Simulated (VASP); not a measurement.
VASP input:

File KPOINTS:
```
Automatic mesh
0
Gamma
9 9 7
0 0 0
```

**INCAR**
```
SYSTEM = NbB2
PREC = Accurate
ENCUT = 520
EDIFF = 1E-6
NELM = 100
ALGO = Normal
LREAL = .FALSE.
LASPH = .TRUE.
ISMEAR = 1
SIGMA = 0.1
GGA = PE
LMAXMIX = 4
LWAVE = .FALSE.
LCHARG = .FALSE.
ISIF = 2
NBANDS = 7
```

POSCAR:
```
NbB2
1
    3.1110900000     0.0000000000     0.0000000000
   -1.5555450000     2.6942830000     0.0000000000
    0.0000000000     0.0000000000     3.3452100000
Nb B
1 2
Direct
  0.0000000000   0.0000000000   0.0000000000
  0.3333330000   0.6666670000   0.5000000000
  0.6666670000   0.3333330000   0.5000000000
```

POTCAR, in this order: Nb_sv B (PBE.64 set). Program: vasp_std.

The run wrote:

**standard output**
```
 POSCAR found type information on POSCAR NbB
 POSCAR found :  2 types and       3 ions
 Reading from existing POTCAR
 Reading from existing POTCAR
 LDA part: xc-table for (Slater+PW92), standard interpolation

 -----------------------------------------------------------------------------
|                                                                             |
|     EEEEEEE  RRRRRR   RRRRRR   OOOOOOO  RRRRRR      ###     ###     ###     |
|     E        R     R  R     R  O     O  R     R     ###     ###     ###     |
|     E        R     R  R     R  O     O  R     R     ###     ###     ###     |
|     EEEEE    RRRRRR   RRRRRR   O     O  RRRRRR       #       #       #      |
|     E        R   R    R   R    O     O  R   R                               |
|     E        R    R   R    R   O     O  R    R      ###     ###     ###     |
|     EEEEEEE  R     R  R     R  OOOOOOO  R     R     ###     ###     ###     |
|                                                                             |
|     The number of bands is not sufficient to hold all electrons. I am       |
|     sorry, but this calculation does not make sense. If you want to         |
|     calculate only selected states, you need to set either EFERMI or        |
|     EREF. EREF specifies around which energy states are supposed to be      |
|     calculated.                                                             |
|     I found NBANDS = 7, NELECT = 19.                                        |
|                                                                             |
|       ---->  I REFUSE TO CONTINUE WITH THIS SICK JOB ... BYE!!! <----       |
|                                                                             |
 -----------------------------------------------------------------------------
```

Question: Read the log: what went wrong, and how is it fixed?

Answer: The cause: NBANDS is too small to hold all electrons. VASP stops with an error: The number of bands is not sufficient to hold all electrons. I am sorry, but this calculation does not make sense. If you want to calculate only selected states, you need to set either EFERMI or EREF. EREF specifies around which energy states are supposed to be calculated. I found NBANDS = 7, NELECT = 19. ----> I REFUSE TO CONTINUE WITH THIS SICK JOB ... BYE!!! <---- To mend it, remove NBANDS.

The mended run (PBE GGA, plane waves, VASP's PBE PAW potentials (set 64)) converges, and its OSZICAR ends with
```
   1 F= -.25821958E+02 E0= -.25821759E+02  d E =-.596357E-03
```

The structure comes from a computed database's NbB2 entry (P6/mmm); how it stands against other phases isn't given here. The cell was not relaxed at this level. The electron count is odd and the run is not spin-polarised, which forces a metal.
